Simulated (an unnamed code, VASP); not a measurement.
# Cross-check of H50C21S3O7 between VASP and the unnamed code

Wanted: the spread between two codes on one cell, functional and k mesh. The cell is taken from a series of runs on this material, whose earlier steps may have relaxed, scaled, displaced or heated it; both programs get it as it stands.

Program: the unnamed code. Level of theory: plane waves, with VASP 6.6.1 beside it; PBE with D3(BJ). Results are calculated unless marked as measured.

## Step 1: The structure

The cell holds 81 atoms: 21 C, 3 S, 50 H and 7 O. Its edges and angles: a = 8.574 Å, b = 8.574 Å, c = 21.346 Å, α = 90.0°, β = 90.0°, γ = 90.0°. Vacuum lies along c.

## Step 2: unnamed code: single point, PBE with D3(BJ), pair 1

The unnamed code runs on its default PAW (the set named soft_2) files.

With cell and atoms fixed, the geometry can't cause a difference; cores, projectors, grids and the points listed under the comparison can.

The input, input.yaml:

```yaml
crystal:
  lattice:
    - [8.57364, 0.0, 0.0]
    - [0.0, 8.57364, 0.0]
    - [0.0, 0.0, 21.34624]
  atoms:
    - { symbol: C, position: [0.48119, 0.40165, 0.43835] }
    - { symbol: C, position: [0.50702, 0.48219, 0.50107] }
    - { symbol: S, position: [0.7172, 0.4592, 0.52765] }
    - { symbol: C, position: [0.6858, 0.58942, 0.59653] }
    - { symbol: C, position: [0.82171, 0.57515, 0.64112] }
    - { symbol: C, position: [0.69502, 0.27981, 0.56903] }
    - { symbol: C, position: [0.83784, 0.17119, 0.56167] }
    - { symbol: H, position: [0.57019, 0.44919, 0.40293] }
    - { symbol: H, position: [0.49671, 0.27783, 0.44438] }
    - { symbol: H, position: [0.35741, 0.4153, 0.42485] }
    - { symbol: H, position: [0.48003, 0.60524, 0.49885] }
    - { symbol: H, position: [0.4382, 0.43265, 0.53891] }
    - { symbol: H, position: [0.57418, 0.56053, 0.62323] }
    - { symbol: H, position: [0.67912, 0.70501, 0.56975] }
    - { symbol: H, position: [0.77964, 0.5976, 0.68786] }
    - { symbol: H, position: [0.91247, 0.66369, 0.6286] }
    - { symbol: H, position: [0.8772, 0.46246, 0.64195] }
    - { symbol: H, position: [0.68796, 0.29702, 0.61713] }
    - { symbol: H, position: [0.58423, 0.21596, 0.56024] }
    - { symbol: H, position: [0.93699, 0.23876, 0.5771] }
    - { symbol: H, position: [0.87354, 0.14115, 0.51542] }
    - { symbol: H, position: [0.83087, 0.06788, 0.5929] }
    - { symbol: C, position: [0.35519, 0.96935, 0.05225] }
    - { symbol: C, position: [0.34272, 0.81853, 0.01825] }
    - { symbol: S, position: [0.26034, 0.66592, 0.07012] }
    - { symbol: C, position: [0.28333, 0.50759, 0.01355] }
    - { symbol: C, position: [0.24189, 0.53442, 0.9451] }
    - { symbol: C, position: [0.05601, 0.72091, 0.04981] }
    - { symbol: C, position: [0.9543, 0.60134, 0.08238] }
    - { symbol: H, position: [0.24233, 0.00154, 0.05996] }
    - { symbol: H, position: [0.42385, 0.06201, 0.03427] }
    - { symbol: H, position: [0.3963, 0.94438, 0.09677] }
    - { symbol: H, position: [0.45713, 0.78915, 0.00277] }
    - { symbol: H, position: [0.2688, 0.84641, 0.97387] }
    - { symbol: H, position: [0.3953, 0.46242, 0.01412] }
    - { symbol: H, position: [0.22879, 0.40515, 0.03378] }
    - { symbol: H, position: [0.31301, 0.61764, 0.92181] }
    - { symbol: H, position: [0.25768, 0.42074, 0.92559] }
    - { symbol: H, position: [0.11628, 0.5502, 0.93723] }
    - { symbol: H, position: [0.04126, 0.83712, 0.06748] }
    - { symbol: H, position: [0.03771, 0.73181, 0.00133] }
    - { symbol: H, position: [0.84087, 0.64633, 0.07229] }
    - { symbol: H, position: [0.98736, 0.50075, 0.05718] }
    - { symbol: H, position: [0.96816, 0.5811, 0.13328] }
    - { symbol: C, position: [0.60762, 0.95009, 0.77787] }
    - { symbol: C, position: [0.64647, 0.10521, 0.80796] }
    - { symbol: S, position: [0.7766, 0.23469, 0.76154] }
    - { symbol: C, position: [0.75544, 0.39963, 0.81647] }
    - { symbol: C, position: [0.60966, 0.4907, 0.80194] }
    - { symbol: C, position: [0.94912, 0.14634, 0.79067] }
    - { symbol: C, position: [0.08403, 0.25389, 0.7743] }
    - { symbol: H, position: [0.54447, 0.97677, 0.73514] }
    - { symbol: H, position: [0.55114, 0.86403, 0.80686] }
    - { symbol: H, position: [0.70672, 0.90005, 0.75681] }
    - { symbol: H, position: [0.53763, 0.1704, 0.8128] }
    - { symbol: H, position: [0.68575, 0.07923, 0.85561] }
    - { symbol: H, position: [0.74409, 0.35536, 0.86487] }
    - { symbol: H, position: [0.85289, 0.46865, 0.81164] }
    - { symbol: H, position: [0.62995, 0.60075, 0.82476] }
    - { symbol: H, position: [0.58444, 0.50197, 0.75386] }
    - { symbol: H, position: [0.51577, 0.42832, 0.82716] }
    - { symbol: H, position: [0.96792, 0.03913, 0.76561] }
    - { symbol: H, position: [0.93742, 0.13724, 0.8453] }
    - { symbol: H, position: [0.06218, 0.37183, 0.78888] }
    - { symbol: H, position: [0.10059, 0.23617, 0.72404] }
    - { symbol: H, position: [0.1962, 0.22048, 0.79466] }
    - { symbol: O, position: [0.44204, 0.9427, 0.60171] }
    - { symbol: C, position: [0.3238, 0.86021, 0.59711] }
    - { symbol: O, position: [0.30574, 0.71804, 0.58611] }
    - { symbol: H, position: [0.20758, 0.92563, 0.60551] }
    - { symbol: O, position: [0.29928, 0.67968, 0.81121] }
    - { symbol: C, position: [0.16538, 0.73347, 0.79714] }
    - { symbol: O, position: [0.06814, 0.80511, 0.8289] }
    - { symbol: H, position: [0.134, 0.73125, 0.7456] }
    - { symbol: O, position: [0.07864, 0.17454, 0.97204] }
    - { symbol: C, position: [0.93551, 0.13734, 0.98133] }
    - { symbol: O, position: [0.87922, 0.99976, 0.9856] }
    - { symbol: H, position: [0.85064, 0.23628, 0.98449] }
    - { symbol: O, position: [0.83198, 0.79678, 0.90082] }
    - { symbol: H, position: [0.8529, 0.8677, 0.93706] }
    - { symbol: H, position: [0.9237, 0.7974, 0.87189] }
kpoints:
  mp_grid: { grid: [1, 1, 1] }
hamiltonian:
  xc: pbe
  dispersion: d3bj
scf:
  occupations: { method: fermi_dirac, width: 0.025 }
output:
  forces: true
```

Launch:

```
$ dft run input.yaml --threads 4 --pin off --max-ram 8192MiB --backend cpu --events-out ev --progress --plain --runs-dir out
```

Numbers of over 12 decimals in the logs are rounded to 6 here.

What it wrote:

```text
Engine: dft, aarch64-unknown-linux-gnu
Pseudopotentials: kind: paw
Pseudopotential: C, paw, valence charge 4, recommended cutoff 420 eV (normal), C.paw
Pseudopotential: S, paw, valence charge 6, recommended cutoff 420 eV (normal), S.paw
Pseudopotential: H, paw, valence charge 1, recommended cutoff 420 eV (normal), H.paw
Pseudopotential: O, paw, valence charge 6, recommended cutoff 420 eV (normal), O.paw
Functional definition: PBE
  parameter kappa = 0.804
  parameter beta = 0.066725
  exchange = pbe_x(kappa = kappa, mu = beta*pi^2/3)
  correlation = pbe_c(beta = beta)
Crystal: 81 atoms, lattice volume = 1569.105 Å³
Basis set: ecut = 420 eV, 30647 PW (Γ), exchange–correlation on 120×120×288 points (8 copies of the dense FFT grid, shifted against one another)
Bands: 178, of which v1, the nominal top of the filled ones, is band 97 counted from 1 (96 counted from 0)
Symmetry: 1 space group operations
Space group: P1 (ITA 1), of the structure as read, at distance tolerance 1.2e-4 Å
k-points: 1
Non-local potential: C, projectors of the file, l = 0: 2, l = 1: 2, l = 2: 1
Non-local potential: S, projectors of the file, l = 0: 2, l = 1: 2, l = 2: 2
Non-local potential: H, projectors of the file, l = 0: 2, l = 1: 1
Non-local potential: O, projectors of the file, l = 0: 2, l = 1: 2, l = 2: 1
PAW form: soft (Blöchl's): semilocal exchange-correlation on the pseudo side does not see the compensation charge
PAW one-centre angular grid: C, 110 points (default); XC on 64 Gauss nodes
PAW one-centre angular grid: S, 110 points (default); XC on 64 Gauss nodes
PAW one-centre angular grid: H, 110 points (default); XC on 64 Gauss nodes
PAW one-centre angular grid: O, 110 points (default); XC on 64 Gauss nodes
Initial density: superposition of atomic densities (neutral atoms: chi_scale 0, normalization atom), corrected by the library's trained network
Initial wavefunctions: pseudopotential atomic-orbital guess
Functional: x = pbe(κ = 0.804, μ = 0.219515), c = pbe(β = 0.066725)
SCF iter   1: F=—  HF=-12746.407859 eV  |F-HF|=—  |Δ(HF+E_count)|=         —  Δρ=6.18e-3  dr2=1.75e0  ethr=1.77e-3  ⟨swp⟩=6.0  Hψ=859  notcnv=0  defer=31
preconditioner: auto → Resta (q_TF=auto, 1.926 Å⁻¹)  ε∞=1.9  [insulator: Δε(μ)=2.920 eV  Ē_g=13.358 eV  σ=0.025 eV  W_gap=1.00  n_scr=200 (ndim 8)  ℏωp=12.6 eV  f_vac=0.507  D(μ)=0.00/eV (n_scr^D=0)  ε∞_Penn≈1.9  vacuum switching on, ρ_ref=1.3e-2 e/Å³]
SCF iter   2: F=—  HF=-12745.780508 eV  |F-HF|=—  |Δ(HF+E_count)|=   6.27e-1  Δρ=3.65e-3  dr2=2.46e-1  ethr=9.03e-4  ⟨swp⟩=3.0  Hψ=307  notcnv=0  defer=73
SCF iter   3: F=—  HF=-12745.709611 eV  |F-HF|=—  |Δ(HF+E_count)|=   7.09e-2  Δρ=1.56e-3  dr2=5.92e-2  ethr=1.27e-4  ⟨swp⟩=3.0  Hψ=238  notcnv=0  defer=8
automatic band count: iteration 3 solves 113 bands in place of 178: the levels show a gap, and the empty bands left out lie too high to hold charge; the band table lists the bands solved (type scf.n_extra_bands for more)
SCF iter   4: F=—  HF=-12745.698395 eV  |F-HF|=—  |Δ(HF+E_count)|=   1.12e-2  Δρ=1.08e-3  dr2=1.61e-2  ethr=3.05e-5  ⟨swp⟩=3.0  Hψ=213  notcnv=0  defer=8
SCF iter   5: F=—  HF=-12745.696289 eV  |F-HF|=—  |Δ(HF+E_count)|=   2.11e-3  Δρ=4.43e-4  dr2=2.69e-3  ethr=8.32e-6  ⟨swp⟩=3.0  Hψ=250  notcnv=0  defer=8
SCF iter   6: F=—  HF=-12745.695962 eV  |F-HF|=—  |Δ(HF+E_count)|=   3.27e-4  Δρ=1.32e-4  dr2=1.88e-4  ethr=1.39e-6  ⟨swp⟩=3.0  Hψ=205  notcnv=0  defer=8
SCF iter   7: F=—  HF=-12745.696032 eV  |F-HF|=—  |Δ(HF+E_count)|=   6.98e-5  Δρ=3.99e-5  dr2=1.78e-5  ethr=9.70e-8  ⟨swp⟩=2.0  Hψ=201  notcnv=0  defer=8
SCF iter   8: F=—  HF=-12745.696301 eV  |F-HF|=—  |Δ(HF+E_count)|=   2.70e-4  Δρ=1.65e-5  dr2=3.08e-6  ethr=9.17e-9  ⟨swp⟩=3.0  Hψ=202  notcnv=0  defer=8
SCF iter   9: F=—  HF=-12745.696302 eV  |F-HF|=—  |Δ(HF+E_count)|=   8.33e-7  Δρ=7.84e-6  dr2=7.69e-7  ethr=1.59e-9  ⟨swp⟩=3.0  Hψ=208  notcnv=0  defer=8
SCF iter  10: F=-12745.696302 eV  HF=-12745.696302 eV  |F-HF|=3.23e-8  |Δ(HF+E_count)|=   7.57e-8  Δρ=2.04e-6  dr2=4.26e-8  ethr=5.15e-11  ⟨swp⟩=4.0  Hψ=472  notcnv=0
SCF 1 converged in 10 iterations: F = -12745.696302 eV  dr2 = 4.26e-8
  greatest PAW one-centre occupation: 0.872 electrons in one spin orbital (limit 2), on the O atom at site 72 (counted from 0), in its partial waves of l = 0
SCF converged after 10 iterations
Free energy (F): -12745.696302 eV
Harris-Foulkes:  -12745.696302 eV  (|F-HF|=3.23e-8)
Internal energy: -12745.696302 eV  (E = F + TS)
E sigma→0 (E₀):  -12745.696302 eV
Fermi energy:    -0.614571 eV
--- Per-component energies (eV) ---
  E_band       = -1832.586874
  E_kinetic    = 4156.514184
  E_local      = -34965.287476  (includes V_loc(G=0)·N_el)
  E_nonlocal   = 1080.840436
  E_hartree    = 15543.698791
  E_xc         = -2264.151610
  E_vxc        = -2745.701142  (∫ρ·V_xc dr)
  E_paw        = -5024.656265  (= ΣΔE_a)
  E_vpaw       = -446.303646  (= ΣTr[D̂ρ^β])
  E_aug_tail   = -0.051208  (compensation charges beyond the density's cutoff)
  E_ewald      = 8730.476254
  E_disp       = -3.079407  (pairwise vdW)
  E_smearing   = -0.000000  (= −TS)
  E_closure    = -0.000000  (closes the sum)
  Σ components = -12745.696302   (vs F -12745.696302, Δ=0.00e0)
--- Forces (eV/Å), atoms counted from 1 ---
  atom   1  C      0.77848891     0.75063485    -0.19390685
  atom   2  C      0.51645584    -0.50704212    -0.75385007
  atom   3  S     -2.36776978     0.53202752     0.99451631
  atom   4  C     -0.20067836     0.76100288    -0.47444603
  atom   5  C      0.85096504     1.51102415    -0.63511198
  atom   6  C      0.31771196    -2.97062049    -1.47575051
  atom   7  C     -0.13348969     0.54564020     0.99566771
  atom   8  H     -1.32489522    -0.57429625     0.61439267
  atom   9  H      0.29333340    -0.73828740    -0.16133780
  atom  10  H      0.40714991     0.32057017    -0.23879259
  atom  11  H      0.18287936     0.61499200     0.22619724
  atom  12  H     -0.07376313    -0.05368750     0.25481704
  atom  13  H      0.60450322     0.27605687    -1.43281294
  atom  14  H     -0.28303085    -0.83999266     1.29404074
  atom  15  H     -0.05080882     0.27876093     0.57704764
  atom  16  H     -0.23746087    -0.57958124     0.38005058
  atom  17  H      0.23816283    -0.61951851    -0.02780409
  atom  18  H     -0.12556065     1.05325324     2.07361572
  atom  19  H      0.23872057     0.35672790    -0.60733646
  atom  20  H      0.69481415     0.22892847     0.53817531
  atom  21  H     -0.33325374    -0.57704447    -1.16384538
  atom  22  H     -0.23108863     0.31066421    -0.45422820
  atom  23  C      0.33872985    -1.02015957     0.24830828
  atom  24  C     -0.38330390     1.27685218    -1.86985763
[...]
atom  74  H      0.11376381    -0.45399618    -0.17031330
  atom  75  O     -1.46732417    -0.16549817     0.40350321
  atom  76  C      1.61531772    -0.70129593    -0.46144717
  atom  77  O      0.12070880     1.25815815     0.76338103
  atom  78  H     -0.18489050     0.13083067     0.07737291
  atom  79  O     -0.58407551    -0.51807865     0.05404135
  atom  80  H      0.15774974    -0.16858343    -0.76317391
  atom  81  H     -0.23618841     0.16345886     0.58102140
  max |Σ_I F_I| component: 1.02e-4 eV/Å
```

The job ended after 5.5 s (4 threads of Arm Neoverse V2, shared host; peak memory 1.3 GiB).

## Step 3: VASP: single point, PBE with D3(BJ), pair 1

The same cell, functional, mesh and smearing now go to VASP, with its own data sets.

Lines of VASP's logs that name or quote its potential files are left out.

The input, INCAR:

```
SYSTEM = H50C21S3O7
PREC = Accurate
ENCUT = 520
EDIFF = 1E-06
NELM = 120
ISMEAR = -1
SIGMA = 0.025
LREAL = Auto
ALGO = Normal
GGA = PE
IVDW = 12
NBANDS = 160
LORBIT = 11
LWAVE = .FALSE.
LCHARG = .FALSE.
ISIF = 2
LASPH = .TRUE.
GGA_COMPAT = .FALSE.
EFERMI = MIDGAP
NCORE = 2
```

The input, POSCAR:

```
H50C21S3O7
1.0
    8.5736400000      0.0000000000      0.0000000000
    0.0000000000      8.5736400000      0.0000000000
    0.0000000000      0.0000000000     21.3462400000
C S H O
21 3 50 7
Direct
    0.4811900000      0.4016500000      0.4383500000
    0.5070200000      0.4821900000      0.5010700000
    0.6858000000      0.5894200000      0.5965300000
    0.8217100000      0.5751500000      0.6411200000
    0.6950200000      0.2798100000      0.5690300000
    0.8378400000      0.1711900000      0.5616700000
    0.3551900000      0.9693500000      0.0522500000
    0.3427200000      0.8185300000      0.0182500000
    0.2833300000      0.5075900000      0.0135500000
    0.2418900000      0.5344200000      0.9451000000
    0.0560100000      0.7209100000      0.0498100000
    0.9543000000      0.6013400000      0.0823800000
    0.6076200000      0.9500900000      0.7778700000
    0.6464700000      0.1052100000      0.8079600000
    0.7554400000      0.3996300000      0.8164700000
    0.6096600000      0.4907000000      0.8019400000
    0.9491200000      0.1463400000      0.7906700000
    0.0840300000      0.2538900000      0.7743000000
    0.3238000000      0.8602100000      0.5971100000
    0.1653800000      0.7334700000      0.7971400000
    0.9355100000      0.1373400000      0.9813300000
    0.7172000000      0.4592000000      0.5276500000
    0.2603400000      0.6659200000      0.0701200000
    0.7766000000      0.2346900000      0.7615400000
    0.5701900000      0.4491900000      0.4029300000
    0.4967100000      0.2778300000      0.4443800000
    0.3574100000      0.4153000000      0.4248500000
    0.4800300000      0.6052400000      0.4988500000
    0.4382000000      0.4326500000      0.5389100000
    0.5741800000      0.5605300000      0.6232300000
    0.6791200000      0.7050100000      0.5697500000
    0.7796400000      0.5976000000      0.6878600000
    0.9124700000      0.6636900000      0.6286000000
    0.8772000000      0.4624600000      0.6419500000
    0.6879600000      0.2970200000      0.6171300000
    0.5842300000      0.2159600000      0.5602400000
    0.9369900000      0.2387600000      0.5771000000
    0.8735400000      0.1411500000      0.5154200000
    0.8308700000      0.0678800000      0.5929000000
    0.2423300000      0.0015400000      0.0599600000
    0.4238500000      0.0620100000      0.0342700000
    0.3963000000      0.9443800000      0.0967700000
    0.4571300000      0.7891500000      0.0027700000
    0.2688000000      0.8464100000      0.9738700000
    0.3953000000      0.4624200000      0.0141200000
    0.2287900000      0.4051500000      0.0337800000
    0.3130100000      0.6176400000      0.9218100000
    0.2576800000      0.4207400000      0.9255900000
    0.1162800000      0.5502000000      0.9372300000
    0.0412600000      0.8371200000      0.0674800000
    0.0377100000      0.7318100000      0.0013300000
    0.8408700000      0.6463300000      0.0722900000
    0.9873600000      0.5007500000      0.0571800000
    0.9681600000      0.5811000000      0.1332800000
    0.5444700000      0.9767700000      0.7351400000
    0.5511400000      0.8640300000      0.8068600000
    0.7067200000      0.9000500000      0.7568100000
    0.5376300000      0.1704000000      0.8128000000
    0.6857500000      0.0792300000      0.8556100000
    0.7440900000      0.3553600000      0.8648700000
    0.8528900000      0.4686500000      0.8116400000
    0.6299500000      0.6007500000      0.8247600000
    0.5844400000      0.5019700000      0.7538600000
    0.5157700000      0.4283200000      0.8271600000
    0.9679200000      0.0391300000      0.7656100000
    0.9374200000      0.1372400000      0.8453000000
    0.0621800000      0.3718300000      0.7888800000
    0.1005900000      0.2361700000      0.7240400000
    0.1962000000      0.2204800000      0.7946600000
    0.2075800000      0.9256300000      0.6055100000
    0.1340000000      0.7312500000      0.7456000000
    0.8506400000      0.2362800000      0.9844900000
    0.8529000000      0.8677000000      0.9370600000
    0.9237000000      0.7974000000      0.8718900000
    0.4420400000      0.9427000000      0.6017100000
    0.3057400000      0.7180400000      0.5861100000
    0.2992800000      0.6796800000      0.8112100000
    0.0681400000      0.8051100000      0.8289000000
    0.0786400000      0.1745400000      0.9720400000
    0.8792200000      0.9997600000      0.9856000000
    0.8319800000      0.7967800000      0.9008200000
```

The input, KPOINTS:

```
Automatic mesh
0
Gamma
1 1 1
0 0 0
```

Potentials, in the order of the species: C, S, H and O (PBE family, release 64).

Launch:

```
$ mpirun -np 8 vasp_gam
```

What it wrote:

```text
[banner, memory and clock lines left out]
running    8 mpi-ranks, on    1 nodes
[...]
LDA part: xc-table for (Slater+PW92), standard interpolation
 POSCAR, INCAR and KPOINTS ok, starting setup
[...]
entering main loop
       N       E                     dE             d eps       ncg     rms          rms(c)
DAV:   1     0.152448105825E+04    0.15245E+04   -0.85291E+04   320   0.101E+03
DAV:   2    -0.221472844212E+03   -0.17460E+04   -0.16411E+04   416   0.238E+02
DAV:   3    -0.472832059156E+03   -0.25136E+03   -0.24935E+03   400   0.938E+01
DAV:   4    -0.480630373206E+03   -0.77983E+01   -0.77646E+01   424   0.194E+01
[...]
DAV:  23    -0.428345853240E+03   -0.94667E-05   -0.11001E-06   312   0.339E-03    0.945E-04
DAV:  24    -0.428345856494E+03   -0.32546E-05   -0.55294E-07   272   0.228E-03    0.576E-04
DAV:  25    -0.428345857401E+03   -0.90656E-06   -0.21000E-07   296   0.128E-03
   1 F= -.43142494E+03 E0= -.43142494E+03  d E =-.750521E-09
```

From OUTCAR (step 3):

```text
  FREE ENERGIE OF THE ION-ELECTRON SYSTEM (eV)
  ---------------------------------------------------
  free  energy   TOTEN  =      -431.4249399432 eV

  energy  without entropy=     -431.4249399425  energy(sigma->0) =     -431.42493994

[... 1 further part left out ...]
```

## Step 4: Differences

Known differences besides the potentials themselves: the cutoff is 420 eV in the unnamed code and 520 eV in VASP (PREC = Accurate, projectors in real space). Total energies have different zeros and are not compared.

Both answers:

| quantity | unnamed code | VASP | difference |
| --- | --- | --- | --- |
| gap on the k mesh (eV) | 1.073 | 1.092 | -0.019 |

Forces on 10 of the 81 atoms, those with the largest forces and the largest differences (eV/Å; atoms numbered as in POSCAR):

| atom | unnamed code x, y, z | VASP x, y, z |
| --- | --- | --- |
| C5 | 0.318, -2.971, -1.476 | 0.317, -2.892, -1.514 |
| C11 | 0.838, -0.316, 3.158 | 0.885, -0.316, 3.155 |
| C17 | 1.454, 0.899, 2.343 | 1.385, 0.920, 2.319 |
| C20 | 2.113, -0.350, -1.427 | 2.101, -0.428, -1.680 |
| S23 | -0.201, 1.058, -2.968 | -0.210, 1.060, -3.024 |
| H40 | -2.812, 1.730, 0.278 | -2.820, 1.733, 0.278 |
| H45 | 2.816, 0.046, 0.448 | 2.832, 0.040, 0.447 |
| O75 | 1.379, 0.509, -0.133 | 1.681, 0.730, -0.103 |
| O76 | 0.404, -0.717, -0.333 | 0.348, -1.055, -0.401 |
| O78 | -0.547, 0.635, 0.979 | -0.816, 0.813, 1.180 |

The forces differ by 63 meV/Å r.m.s., which is 6.8 % of the r.m.s. force of 0.933 eV/Å (both taken over all components). A gap on the mesh is an upper bound, since the band edges may lie between its points. Where the cell holds vacuum, a pressure given here is an average over it and none of the material.

(Continued in part 2 of 2.)

[Lines on the potential files, build, host, timing and source positions are cut from VASP's logs without a mark.]

[Logs are printed without paths, hosts, clocks, repeated set-up lines and the standing remarks that a program may print on its own settings, such as how far it seeks lower states.]

[Hosts, paths, dates, database ids (printed as entryN), source tags and the programs' standing remarks are cut or masked in the printed files.]

[VASP runs that did not converge can be left out without a line of their own.]
